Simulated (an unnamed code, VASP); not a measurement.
# LuTeBr: VASP beside the unnamed code

```
Lu Te Br
1.0
     4.34032    0.00000    0.00000
    -2.17016    3.57984    0.00000
     0.00000    0.00000   32.00000
Lu Te Br
1 1 1
Direct
  0.99759 0.99519 0.50098
  0.33751 0.67501 0.55105
  0.66490 0.32980 0.44797
```

Change from the starting cell: strain along x +0.050, atoms relaxed.

Alike in both runs: functional PBE; dispersion D3(BJ); k mesh 9 × 9 × 1; occupations gaussian, width 0.02 eV; no spin polarisation.

The unnamed code relaxed the structure, and its values are those at the end. VASP's run is a single point on that final structure, the one shown.

```csv
,VASP,unnamed code
version,VASP 6.6.1,unnamed code
potentials or method,"VASP PAW PBE potentials, release 64 (Lu, Te, Br)","scalar-relativistic, plane waves, PAW"
plane-wave cutoff (eV),520,420
valence electrons in the cell,38,48
```

The unnamed code gave:

```
gap on the k mesh at the Fermi level (eV) : 1.89
least direct gap on the mesh (eV)         : 2.39
rms of the force components (eV/Å)        : 0.004
```

Which values does VASP return?

gap on the k mesh at the Fermi level (eV): 1.89; least direct gap on the mesh (eV): 2.38; rms of the force components (eV/Å): 0.012.

The two sets of potentials don't hold the same shells in valence. The unnamed code warned: «stress_scf_threshold_loose».

Caveats: spin-orbit coupling is left out, which moves the levels of the heavy elements.

Cost of the runs:

- unnamed code: 120 s of wall time on 2 threads of an Arm Neoverse V2, started by `dft run input.yaml --threads 2 --pin off --max-ram 4096MiB --backend cpu --events-out ev --progress --plain --runs-dir out`.

Each run was timed once on a host shared with other jobs, which can slow it. The unnamed code's time covers its whole relaxation, of 5 steps. The unnamed code was a development build.
